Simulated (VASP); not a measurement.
K(110) in VASP. The cell holds 5 atoms: 5 K. Cell: a = 4.529 Å, b = 4.529 Å, c = 32.793 Å, α = 90.0°, β = 90.0°, γ = 70.5°. Vacuum lies along c. The calculation used PBE; plane waves and PAW (K_pv) (and 1 further level or step) in VASP 6.6.1, with field 0.1, PAW datasets (K_pv), PAW release PBE 64, 12×12×1 k-mesh, ENCUT 300 eV, ISMEAR -1, SIGMA 0.1 eV in one of its runs. The work function of the clean slab is 2.39 eV. The polarisability per area of the slab or monolayer is 1.62 Å. The work function is 2.39 eV at both faces. No atom was relaxed. The cell in the plane was kept as given and was not relaxed here.

```
K
1.0
     3.69817   -2.61500    0.00000
     3.69817    2.61500    0.00000
     0.00000    0.00000   32.79267
K
5
Direct
  0.00000 0.00000 0.27445
  0.50000 0.50000 0.38723
  0.00000 0.00000 0.50000
  0.50000 0.50000 0.61277
  0.00000 0.00000 0.72555
```

Wall times in the study that this comes from, which may hold more runs than are used here (VASP, PBE, K, 5 atoms, k-mesh 12×12×1, cutoff 300 eV), all on 2 MPI ranks of AMD EPYC 7R43 (Zen 3), shared host:

| run | runs | wall time |
| --- | --- | --- |
| SCF and DOS | 1 | 2.4 min |
| SCF | 4 | 91 s to 2.4 min each |

[Lines on the potential files, build, host, timing and source positions are cut from VASP's logs without a mark.]

[Logs are printed without paths, hosts, clocks, repeated set-up lines and the standing remarks that a program may print on its own settings, such as how far it seeks lower states.]

[Hosts, paths, dates, database ids (printed as entryN), source tags and the programs' standing remarks are cut or masked in the printed files.]

[Runs that stopped without an error message from VASP are left out.]

[In band tables of VASP the shares of atoms and orbitals are scaled to a sum of 1 inside the atoms' spheres.]
